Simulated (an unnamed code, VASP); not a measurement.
## Cross-check of SiCl (Cl-SiSi-Cl chair, 1 layer) between VASP and the unnamed code

Wanted: the spread between two codes on one cell, functional and k mesh. Of the first pair: The structure shown is the start of the unnamed-code relaxation below; VASP solves that cell, so the two are compared at the walk's first step.

Main program and level: unnamed code; plane waves, with VASP 6.6.1 beside it; PBE.

### Step 1. The structure

The cell holds 4 atoms: 2 Cl and 2 Si. Cell: a = 3.663 Å, b = 3.663 Å, c = 27.000 Å, α = 90.0°, β = 90.0°, γ = 120.0°. Vacuum lies along c.

### Step 2. The unnamed code: relaxation, PBE

The unnamed code runs on its default PAW (the set named soft_2) files.

The two programs are compared at the cell with which this relaxation starts, whose forces are those of its first step.

File input.yaml:

```yaml
crystal:
  lattice:
    - [3.663, 0.0, 0.0]
    - [-1.8315, 3.1722510541, 0.0]
    - [0.0, 0.0, 27.0]
  atoms:
    - { symbol: Cl, position: [0.6666666667, 0.3333333333, 0.4074074074] }
    - { symbol: Si, position: [0.6666666667, 0.3333333333, 0.4862962963] }
    - { symbol: Si, position: [0.3333333333, 0.6666666667, 0.5137037037] }
    - { symbol: Cl, position: [0.3333333333, 0.6666666667, 0.5925925926] }
kpoints:
  mp_grid: { grid: [12, 12, 1] }
hamiltonian:
  xc: pbe
scf:
  occupations: { method: fermi_dirac, width: 0.05 }
  convergence: { dr2_threshold: 1.0e-08 }
efield:
  axis: 3
  dipole_correction: true
  ramp_position: 0.97
  ramp_width: 0.04
relax:
  f_tol: 0.01
  cell: { fix: [c, alpha, beta] }
output:
  write_potential: true
  write_density: true
  volumetric_format: npy
```

Run with:

```bash
$ dft run input.yaml --threads 4 --pin off --max-ram 8192MiB --backend cpu --events-out ev --progress --plain --runs-dir out
```

Numbers of over 12 decimals in the logs are rounded to 6 here.

Log:

```text
Warning: relax.cell: scf.convergence.dr2_threshold = 1e-8 eV is looser than the 4e-10 eV advised for a relaxation that steers and ends on the stress (1e-10 eV for each atom of the cell: 4). What an SCF threshold leaves in a stress goes as its square root, and in the free energy as the threshold itself, and one threshold admits the most on a small cell: [figures from the program's tests cut] Set scf.convergence.dr2_threshold to 4e-10 eV or tighter. The threshold is an SCF's pass mark: one that does not reach it within its budget of iterations ends unconverged, or closes short of it on a stop that the run arms, and scf.convergence.dr2_threshold's page says what that costs each kind of run
Engine: dft, aarch64-unknown-linux-gnu
Pseudopotentials: kind: paw
Pseudopotential: Cl, paw, valence charge 7, recommended cutoff 420 eV (normal), Cl.paw
Pseudopotential: Si, paw, valence charge 4, recommended cutoff 420 eV (normal), Si.paw
Functional definition: PBE
  parameter kappa = 0.804
  parameter beta = 0.066725
  exchange = pbe_x(kappa = kappa, mu = beta*pi^2/3)
  correlation = pbe_c(beta = beta)
Crystal: 4 atoms, lattice volume = 313.739 Å³
Basis set: ecut = 420 eV, 6091 PW (Γ), exchange–correlation on 50×50×384 points (8 copies of the dense FFT grid, shifted against one another)
Bands: 15, of which v1, the nominal top of the filled ones, is band 11 counted from 1 (10 counted from 0)
Symmetry: 6 space group operations
k-points: 19 of 144 (time reversal used)
Non-local potential: Cl, projectors of the file, l = 0: 2, l = 1: 2, l = 2: 2
Non-local potential: Si, projectors of the file, l = 0: 2, l = 1: 2, l = 2: 2
PAW form: soft (Blöchl's): semilocal exchange-correlation on the pseudo side does not see the compensation charge
PAW one-centre angular grid: Cl, 110 points (default); XC on 64 Gauss nodes
PAW one-centre angular grid: Si, 110 points (default); XC on 64 Gauss nodes
Initial density: superposition of atomic densities (neutral atoms: chi_scale 0, normalization atom), corrected by the library's trained network
Initial wavefunctions: pseudopotential atomic-orbital guess
Functional: x = pbe(κ = 0.804, μ = 0.219515), c = pbe(β = 0.066725)
SCF iter   1: F=—  HF=-3432.861972 eV  |F-HF|=—  |Δ(HF+E_count)|=         —  Δρ=1.29e-3  dr2=7.18e-3  ethr=1.77e-3  p=-0.000 e·Å  D=-2.67e-7 V/Å  ΔV_dip=0.00 eV  dr2_dipole=1.90e-8  V_vac-E_F(+/−)=5.39/5.39 eV  ⟨swp⟩=10.1  Hψ=2406  notcnv=0
efield: sawtooth ramp at fractional position 0.9700 (set: `efield.ramp_position`, or a place that a band, a saddle search or an elastic batch's reference lends), width 0.0400; the density the first Hamiltonian is built on has a dipole p = -0.000 e·Å; the dipole correction subtracts the counter field D = -2.67e-7 V/Å, which shifts the + side's vacuum level by +0.00 eV against the − side's; the planar-averaged density in the ramp window peaks in size at 1.3e-7 e/Å³
preconditioner: auto → none  [insulator: Δε(μ)=0.991 eV  Ē_g=10.052 eV  σ=0.050 eV  W_gap=1.00  n_scr=14 (ndim 8)  ℏωp=9.8 eV  f_vac=0.684  D(μ)=0.00/eV (n_scr^D=0)  ε∞_Penn≈2.0]
SCF iter   2: F=—  HF=-3432.860291 eV  |F-HF|=—  |Δ(HF+E_count)|=   1.68e-3  Δρ=5.47e-4  dr2=1.21e-3  ethr=3.26e-5  p=0.000 e·Å  D=7.38e-5 V/Å  ΔV_dip=-0.00 eV  dr2_dipole=2.26e-7  V_vac-E_F(+/−)=5.26/5.26 eV  ⟨swp⟩=2.7  Hψ=677  notcnv=0
SCF iter   3: F=—  HF=-3432.860523 eV  |F-HF|=—  |Δ(HF+E_count)|=   2.31e-4  Δρ=3.03e-4  dr2=8.00e-4  ethr=5.51e-6  p=-0.000 e·Å  D=-1.86e-4 V/Å  ΔV_dip=0.01 eV  dr2_dipole=1.40e-6  V_vac-E_F(+/−)=5.30/5.30 eV  ⟨swp⟩=2.3  Hψ=456  notcnv=0
SCF iter   4: F=—  HF=-3432.860460 eV  |F-HF|=—  |Δ(HF+E_count)|=   6.27e-5  Δρ=1.18e-4  dr2=5.64e-5  ethr=3.64e-6  p=0.000 e·Å  D=2.08e-4 V/Å  ΔV_dip=-0.01 eV  dr2_dipole=1.75e-6  V_vac-E_F(+/−)=5.26/5.26 eV  ⟨swp⟩=2.2  Hψ=410  notcnv=0
SCF iter   5: F=—  HF=-3432.860538 eV  |F-HF|=—  |Δ(HF+E_count)|=   7.82e-5  Δρ=5.39e-5  dr2=4.20e-5  ethr=2.56e-7  p=-0.001 e·Å  D=-5.03e-4 V/Å  ΔV_dip=0.01 eV  dr2_dipole=1.03e-5  V_vac-E_F(+/−)=5.27/5.26 eV  ⟨swp⟩=2.1  Hψ=449  notcnv=0
SCF iter   6: F=—  HF=-3432.860536 eV  |F-HF|=—  |Δ(HF+E_count)|=   2.14e-6  Δρ=2.83e-5  dr2=4.82e-6  ethr=1.91e-7  p=0.000 e·Å  D=1.46e-4 V/Å  ΔV_dip=-0.00 eV  dr2_dipole=8.10e-7  V_vac-E_F(+/−)=5.26/5.27 eV  ⟨swp⟩=1.5  Hψ=300  notcnv=0
SCF iter   7: F=—  HF=-3432.860607 eV  |F-HF|=—  |Δ(HF+E_count)|=   7.11e-5  Δρ=8.76e-6  dr2=3.42e-7  ethr=2.19e-8  p=0.000 e·Å  D=3.71e-5 V/Å  ΔV_dip=-0.00 eV  dr2_dipole=4.47e-8  V_vac-E_F(+/−)=5.26/5.27 eV  ⟨swp⟩=2.5  Hψ=456  notcnv=0
[...]
SCF 6 converged in 6 iterations: F = -3433.314129 eV  dr2 = 7.02e-9
relax step   6: F+E_penalty+E_count = -3433.31412851 eV  Δ(F+E_penalty+E_count) = -1.818e-5 eV  max|allowed force component| = 4.196e-5 eV/Å  Δτ_max = 0.0006 Å  P = -0.002 GPa  Ω = 363.579 Å³  energy of the carried Pulay correction = -9.903e-4 eV  fix = [c, alpha, beta]  reactions: c -0.006 GPa  (6 SCF iters, accepted)
Basis set: ecut = 420 eV, 7147 PW (Γ), exchange–correlation on 54×54×384 points (8 copies of the dense FFT grid, shifted against one another)
Initial wavefunctions: pseudopotential atomic-orbital guess (no wavefunctions were taken with the density)
iter 1 solved again at ethr=8.92e-7 eV; its pass at ethr=3.10e-3 eV (dr2=1.96e-4 eV) is discarded
SCF iter   1: F=—  HF=-3433.317232 eV  |F-HF|=—  |Δ(HF+E_count)|=         —  Δρ=8.30e-5  dr2=2.60e-6  ethr=8.92e-7  p=0.000 e·Å  D=6.02e-6 V/Å  ΔV_dip=-0.00 eV  dr2_dipole=1.61e-9  V_vac-E_F(+/−)=5.20/5.20 eV  ⟨swp⟩=3.3  Hψ=3170  notcnv=0
efield: sawtooth ramp at fractional position 0.9700 (set: `efield.ramp_position`, or a place that a band, a saddle search or an elastic batch's reference lends), width 0.0400; the density the first Hamiltonian is built on has a dipole p = 0.000 e·Å; the dipole correction subtracts the counter field D = 6.02e-6 V/Å, which shifts the + side's vacuum level by -0.00 eV against the − side's; the planar-averaged density in the ramp window peaks in size at 3.6e-7 e/Å³
preconditioner: auto → none  [insulator: Δε(μ)=1.275 eV  Ē_g=10.037 eV  σ=0.050 eV  W_gap=1.00  n_scr=14 (ndim 8)  ℏωp=9.1 eV  f_vac=0.692  D(μ)=0.00/eV (n_scr^D=0)  ε∞_Penn≈1.8]
SCF iter   2: F=—  HF=-3433.317526 eV  |F-HF|=—  |Δ(HF+E_count)|=   2.94e-4  Δρ=4.21e-5  dr2=7.24e-7  ethr=1.18e-8  p=-0.000 e·Å  D=-1.40e-5 V/Å  ΔV_dip=0.00 eV  dr2_dipole=6.31e-9  V_vac-E_F(+/−)=5.20/5.20 eV  ⟨swp⟩=2.0  Hψ=484  notcnv=0
SCF iter   3: F=—  HF=-3433.317597 eV  |F-HF|=—  |Δ(HF+E_count)|=   7.03e-5  Δρ=1.13e-5  dr2=1.93e-6  ethr=3.29e-9  p=0.000 e·Å  D=8.23e-5 V/Å  ΔV_dip=-0.00 eV  dr2_dipole=2.44e-7  V_vac-E_F(+/−)=5.20/5.20 eV  ⟨swp⟩=2.4  Hψ=536  notcnv=0  recentre
SCF iter   4: F=—  HF=-3433.317598 eV  |F-HF|=—  |Δ(HF+E_count)|=   1.76e-6  Δρ=2.57e-6  dr2=8.52e-8  ethr=3.29e-9  p=-0.000 e·Å  D=-2.30e-5 V/Å  ΔV_dip=0.00 eV  dr2_dipole=1.75e-8  V_vac-E_F(+/−)=5.20/5.20 eV  ⟨swp⟩=2.2  Hψ=421  notcnv=0
SCF iter   5: F=-3433.317598 eV  HF=-3433.317598 eV  |F-HF|=1.11e-8  |Δ(HF+E_count)|=   1.19e-7  Δρ=1.31e-6  dr2=2.26e-9  ethr=4.55e-11  p=0.000 e·Å  D=8.12e-7 V/Å  ΔV_dip=-0.00 eV  dr2_dipole=8.56e-11  V_vac-E_F(+/−)=5.20/5.20 eV  ⟨swp⟩=9.6  Hψ=2370  notcnv=0
SCF 7 converged in 5 iterations: F = -3433.317598 eV  dr2 = 2.26e-9
relax step   7: F+E_penalty+E_count = -3433.31759847 eV  Δ(F+E_penalty+E_count) = -3.470e-3 eV  max|allowed force component| = 1.085e-3 eV/Å  Δτ_max = 0.0000 Å  P = +0.012 GPa  Ω = 363.579 Å³  fix = [c, alpha, beta]  reactions: c -0.001 GPa  stress off target by 1.86e-2 GPa on what of the cell is left free  SCF on the basis re-selected at this cell (its energy is not comparable with the rows above)  (5 SCF iters)
basis re-selected at this cell: Δ(F+E_penalty+E_count) = -3.470e-3 eV, ΔP = +0.014 GPa vs the last step (what re-selecting the basis moved, of the pressure what is left beyond the Pulay correction that the steps carried, after the strain that the cell walked since its last selection, with what the two solves' SCF thresholds leave and, on support functions, any second-order correction that the steps lacked; it is no measure of the basis error at this ecutwfc). The dense FFT grid was sized anew with the basis: this SCF ran on 27×27×192 points, the steps before it on 25×25×192, so part of this shift can come from that change (see relax.cell in the input reference). [rest of the remark cut]
WARN: The input density's exchange-correlation potential varies sharply where the density is thin. Do not read a vacuum level from v_tot or v_xc, or from such a field of the output density. On a cell that repeats whose density bears no net charge and no dipole along the vacuum's axis use v_es (v_loc + v_h of the components); under efield.dipole_correction with no amplitude use v_es + v_field, which holds any external [...]
SCF converged after 5 iterations
Free energy (F): -3433.317598 eV
Harris-Foulkes:  -3433.317598 eV  (|F-HF|=1.11e-8)
Internal energy: -3433.317598 eV  (E = F + TS)
E sigma→0 (E₀):  -3433.317598 eV
Entropy (-TS):   -0.000000 eV (-0.000 meV/atom)
Fermi energy:    -2.718664 eV
Dipole field:    D = -0.000008 V/Å  (p = -0.000017 e·Å, saw-weighted, corrected)
Work function:   Φ+ = 5.2025 eV   Φ− = 5.2023 eV
Levels:          The Fermi level and band energies are counted from a zero that moves with the ramp; work functions are not
--- Per-component energies (eV) ---
  E_band       = -208.183292
  E_kinetic    = 402.122529
  E_local      = -8662.346833  (includes V_loc(G=0)·N_el)
  E_nonlocal   = 108.056427
  E_hartree    = 4139.175271
  E_xc         = -323.577379
  E_vxc        = -336.037116  (∫ρ·V_xc dr)
  E_paw        = -2343.766479  (= ΣΔE_a)
  E_vpaw       = 1.670350  (= ΣTr[D̂ρ^β])
  E_aug_tail   = 0.000191  (compensation charges beyond the density's cutoff)
  E_efield     = 0.000000  (sawtooth field / dipole correction)
  E_vefield    = 0.000050  (∫n·V_field dr)
  E_ewald      = 3247.018675
  E_smearing   = -0.000000  (= −TS)
  E_closure    = 0.000000  (closes the sum)
  Σ components = -3433.317598   (vs F -3433.317598, Δ=0.00e0)
--- Forces (eV/Å), atoms counted from 1 ---
  atom   1  Cl    -0.00000000     0.00000000     0.00034332
  atom   2  Si     0.00000000    -0.00000000     0.00108721
  atom   3  Si    -0.00000000     0.00000000    -0.00102880
  atom   4  Cl     0.00000000    -0.00000000    -0.00039300
  max |Σ_I F_I| component: 8.73e-6 eV/Å
--- Stress (GPa, compression-positive) ---
        0.018629      -0.000000       0.000000
       -0.000000       0.018629      -0.000000
        0.000000      -0.000000      -0.001139
  P = ⅓ Tr σ = 0.0120 GPa (0.120 kbar)
--- Band table (eV; the first three rows and the last of 19) ---
  k-point 0: bands = [... 7 lower, -5.7759, -5.7759, -3.3814, -3.3814, -2.1068, -0.2177, 0.1203, 0.1203]
  k-point 1: bands = [... 7 lower, -5.8456, -5.7907, -3.8637, -3.4832, -1.7871, -0.1365, 0.2674, 0.3832]
  k-point 2: bands = [... 7 lower, -6.0233, -5.8336, -4.6217, -3.7094, -1.4325, -0.3681, 1.0694, 1.1626]
  k-point 18: bands = [... 7 lower, -6.6405, -6.0558, -6.0558, -5.2915, 0.6282, 0.6282, 1.6336, 2.8100]
--- Relaxed structure (6 steps of the walk, 6 accepted, 1 SCFs on fresh bases) ---
  F+E_penalty+E_count = -3433.31759847 eV   max|allowed force component| = 1.085e-3 eV/Å   (the final SCF, on the basis selected at the relaxed cell)
  cell:  # Å, volume = 363.5790 Å³
    - [3.943231, 0, 0]
    - [-1.971615, 3.414938, 0]
    - [0, 0, 27.0]
  atoms:
    - { symbol: Cl, position: [0.666667, 0.333333, 0.409567] }
    - { symbol: Si, position: [0.666667, 0.333333, 0.486612] }
    - { symbol: Si, position: [0.333333, 0.666667, 0.513388] }
    - { symbol: Cl, position: [0.333333, 0.666667, 0.590433] }
```

Elapsed: 13 s, on 4 threads of Arm Neoverse V2, shared host; peak memory 0.58 GiB.

The column dr2 measures how far the density is from self-consistency, as an energy; F and HF (Harris–Foulkes) agree once it is small.

### Step 3. VASP: single point, PBE, start cell, pair 1

The same cell, functional, mesh and smearing now go to VASP, with its own data sets.

Lines of VASP's logs that name or quote its potential files are left out.

File INCAR:

```
SYSTEM = SiCl
PREC = Accurate
ENCUT = 400
EDIFF = 1E-06
NELM = 120
ISMEAR = -1
SIGMA = 0.05
LREAL = .FALSE.
ALGO = Normal
GGA = PE
NBANDS = 17
LORBIT = 11
LWAVE = .FALSE.
LCHARG = .FALSE.
ISIF = 2
LDIPOL = .TRUE.
IDIPOL = 3
DIPOL = 0.5 0.5 0.5
LVHAR = .TRUE.
LASPH = .TRUE.
GGA_COMPAT = .FALSE.
EFERMI = MIDGAP
NELMDL = -8
```

File POSCAR:

```
SiCl
1.0
    3.6630000000      0.0000000000      0.0000000000
   -1.8315000000      3.1722510000      0.0000000000
    0.0000000000      0.0000000000     27.0000000000
Cl Si
2 2
Direct
    0.6666666667      0.3333333333      0.4074074074
    0.3333333333      0.6666666667      0.5925925926
    0.6666666667      0.3333333333      0.4862962963
    0.3333333333      0.6666666667      0.5137037037
```

File KPOINTS:

```
Automatic mesh
0
Gamma
12 12 1
0 0 0
```

PAW data sets: Cl and Si (PBE family, release 64).

Run with:

```bash
$ mpirun -np 1 vasp_std
```

Log:

```text
[banner, memory and clock lines left out]
running    1 mpi-ranks, on    1 nodes
 distrk:  each k-point on    1 cores,    1 groups
 distr:  one band on    1 cores,    1 groups

 POSCAR found type information on POSCAR ClSi
 POSCAR found :  2 types and       4 ions
 LDA part: xc-table for (Slater+PW92), standard interpolation
 POSCAR, INCAR and KPOINTS ok, starting setup
 FFT: planning ... GRIDC
 FFT: planning ... GRID_SOFT
 FFT: planning ... GRID
 WAVECAR not read
 entering main loop
       N       E                     dE             d eps       ncg     rms          rms(c)
DAV:   1     0.165407465068E+03    0.16541E+03   -0.64544E+03   646   0.751E+02
DAV:   2     0.837070930136E+01   -0.15704E+03   -0.15183E+03   963   0.163E+02
DAV:   3    -0.165085954273E+02   -0.24879E+02   -0.24735E+02   751   0.772E+01
DAV:   4    -0.171221085669E+02   -0.61351E+00   -0.61239E+00   963   0.154E+01
DAV:   5    -0.171336196775E+02   -0.11511E-01   -0.11509E-01   891   0.214E+00
DAV:   6    -0.171341119064E+02   -0.49223E-03   -0.49222E-03  1076   0.409E-01
DAV:   7    -0.171341143006E+02   -0.23942E-05   -0.23942E-05   915   0.236E-02
DAV:   8    -0.171341143817E+02   -0.81132E-07   -0.81194E-07   900   0.391E-03    0.983E+00
DAV:   9    -0.168632082291E+02    0.27091E+00   -0.25394E-01   864   0.257E+00    0.600E+00
DAV:  10    -0.167724196253E+02    0.90789E-01   -0.32425E-01   906   0.324E+00    0.740E-01
DAV:  11    -0.167719370593E+02    0.48257E-03   -0.40647E-02   808   0.123E+00    0.571E-01
DAV:  12    -0.167720842918E+02   -0.14723E-03   -0.13555E-03  1042   0.242E-01    0.354E-01
DAV:  13    -0.167720609171E+02    0.23375E-04   -0.47210E-04   841   0.142E-01    0.269E-01
DAV:  14    -0.167721747368E+02   -0.11382E-03   -0.61420E-04   869   0.138E-01    0.814E-02
[...]
DAV:  19    -0.167725748589E+02   -0.25830E-04   -0.46856E-06   851   0.118E-02    0.429E-03
DAV:  20    -0.167726411824E+02   -0.66323E-04   -0.35139E-06   851   0.102E-02    0.142E-02
DAV:  21    -0.167726481786E+02   -0.69962E-05   -0.14119E-06   793   0.627E-03    0.360E-03
DAV:  22    -0.167726692933E+02   -0.21115E-04   -0.64987E-07   739   0.423E-03    0.165E-03
DAV:  23    -0.167726788950E+02   -0.96017E-05   -0.28583E-07   708   0.207E-03    0.848E-04
DAV:  24    -0.167726808724E+02   -0.19774E-05   -0.35780E-08   743   0.942E-04    0.419E-04
DAV:  25    -0.167726822836E+02   -0.14112E-05   -0.28321E-08   627   0.682E-04    0.119E-04
DAV:  26    -0.167726825298E+02   -0.24623E-06   -0.35453E-09   658   0.267E-04
   1 F= -.16772683E+02 E0= -.16772682E+02  d E =-.165477E-05
```

(Continued in part 2 of 2.)

[Lines on the potential files, build, host, timing and source positions are cut from VASP's logs without a mark.]

[Logs are printed without paths, hosts, clocks, repeated set-up lines and the standing remarks that a program may print on its own settings, such as how far it seeks lower states.]

[Hosts, paths, dates, database ids (printed as entryN), source tags and the programs' standing remarks are cut or masked in the printed files.]

[VASP runs that did not converge can be left out without a line of their own.]
